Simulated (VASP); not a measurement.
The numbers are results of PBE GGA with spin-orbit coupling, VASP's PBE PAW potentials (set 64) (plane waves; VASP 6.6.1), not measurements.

A VASP calculation is set up with these files.

KPOINTS_OPT:
```
k-points along high-symmetry lines
8
Line-mode
Reciprocal
  0.000000   0.000000   0.000000 ! GAMMA
  0.500000   0.000000   0.500000 ! X

  0.500000   0.000000   0.500000 ! X
  0.625000   0.250000   0.625000 ! U

  0.375000   0.375000   0.750000 ! K
  0.000000   0.000000   0.000000 ! GAMMA

  0.000000   0.000000   0.000000 ! GAMMA
  0.500000   0.500000   0.500000 ! L

  0.500000   0.500000   0.500000 ! L
  0.500000   0.250000   0.750000 ! W

  0.500000   0.250000   0.750000 ! W
  0.500000   0.000000   0.500000 ! X
```

File KPOINTS:
```
Automatic mesh
0
Gamma
13 13 13
0 0 0
```

POSCAR:
```
NbC
1
    0.0000000000     2.2413057010     2.2413057010
    2.2413057010    -0.0000000000     2.2413057010
    2.2413057010     2.2413057010    -0.0000000000
Nb C
1 1
Direct
  0.0000000000   0.0000000000   0.0000000000
  0.5000000000   0.5000000000   0.5000000000
```

**INCAR**
```
LWAVE = .False.
MAGMOM = 0 0 0 0 0 0
EDIFF = 1E-6
LMAXMIX = 4
LREAL = .False.   ! projection in real space or not
ENCUT = 520   ! plane-wave cut-off (eV)
LCHARG = .False.
ISMEAR = 0   ! Gaussian
GGA = PE   ! PBE
ALGO = Normal   ! blocked Davidson
LASPH = .True.   ! aspherical one-centre terms
LSORBIT = .True.
SIGMA = 0.05   ! width (eV)
SYSTEM = NbC
NELM = 100   ! most electronic steps
GGA_COMPAT = .False.
PREC = Accurate
```

POTCAR, in this order: Nb_sv C (PBE.64 set). Program: vasp_ncl.

What VASP printed:

OSZICAR:
```
       N       E                     dE             d eps       ncg     rms          rms(c)
DAV:   1     0.175230328276E+03    0.17523E+03   -0.93072E+03  4032   0.148E+03
DAV:   2    -0.112381043842E+02   -0.18647E+03   -0.17929E+03  4880   0.551E+02
DAV:   3    -0.237673400152E+02   -0.12529E+02   -0.12319E+02  7312   0.114E+02
DAV:   4    -0.243821310876E+02   -0.61479E+00   -0.61106E+00  5968   0.203E+01
DAV:   5    -0.244057210491E+02   -0.23590E-01   -0.23534E-01  6928   0.387E+00    0.130E+01
DAV:   6    -0.207196053098E+02    0.36861E+01   -0.19009E+01  5640   0.386E+01    0.373E+00
DAV:   7    -0.206281565147E+02    0.91449E-01   -0.11422E+00  6408   0.104E+01    0.234E+00
DAV:   8    -0.206279993852E+02    0.15713E-03   -0.10236E-01  6072   0.305E+00    0.712E-01
DAV:   9    -0.206294812680E+02   -0.14819E-02   -0.14653E-02  7008   0.125E+00    0.333E-01
DAV:  10    -0.206296119666E+02   -0.13070E-03   -0.78478E-04  5648   0.354E-01    0.165E-01
DAV:  11    -0.206297139507E+02   -0.10198E-03   -0.56963E-04  5288   0.306E-01    0.166E-02
DAV:  12    -0.206297090714E+02    0.48793E-05   -0.33111E-05  5824   0.931E-02    0.139E-02
DAV:  13    -0.206297080799E+02    0.99147E-06   -0.14674E-06  4304   0.184E-02
   1 F= -.20629708E+02 E0= -.20629306E+02  d E =-.804713E-03  mag=     0.0000     0.0000     0.0000
       N       E                     dE             ncg
```

### OUTCAR
```
------------------------ aborting loop because EDIFF is reached ----------------------------------------
  FORCE on cell =-STRESS in cart. coord.  units (eV):
  Direction    XX          YY          ZZ          XY          YZ          ZX
  --------------------------------------------------------------------------------------
  Total       -0.0017180     -0.0017180     -0.0017180      0.0000000     -0.0000000     -0.0000000
  in kB       -0.1222395     -0.1222395     -0.1222395      0.0000000     -0.0000000     -0.0000000
  external PRESSURE =      -0.1222395 kB  Pullay stress =       0.0000000 kB
  volume of cell :       22.52
      direct lattice vectors                 reciprocal lattice vectors
     0.000000000  2.241305701  2.241305701    -0.223084249  0.223084249  0.223084249
     2.241305701  0.000000000  2.241305701     0.223084249 -0.223084249  0.223084249
     2.241305701  2.241305701  0.000000000     0.223084249  0.223084249 -0.223084249
  FREE ENERGIE OF THE ION-ELECTRON SYSTEM (eV)
  ---------------------------------------------------
  free  energy   TOTEN  =       -20.6297080799 eV

  energy  without entropy=      -20.6289033671  energy(sigma->0) =      -20.62930572

 Ion:    1  E_soc:     -0.1645708

 Ion:    2  E_soc:     -0.0000814
```
(Selected blocks of OUTCAR.)

The compound is NbC in the rock salt structure. It was relaxed first.
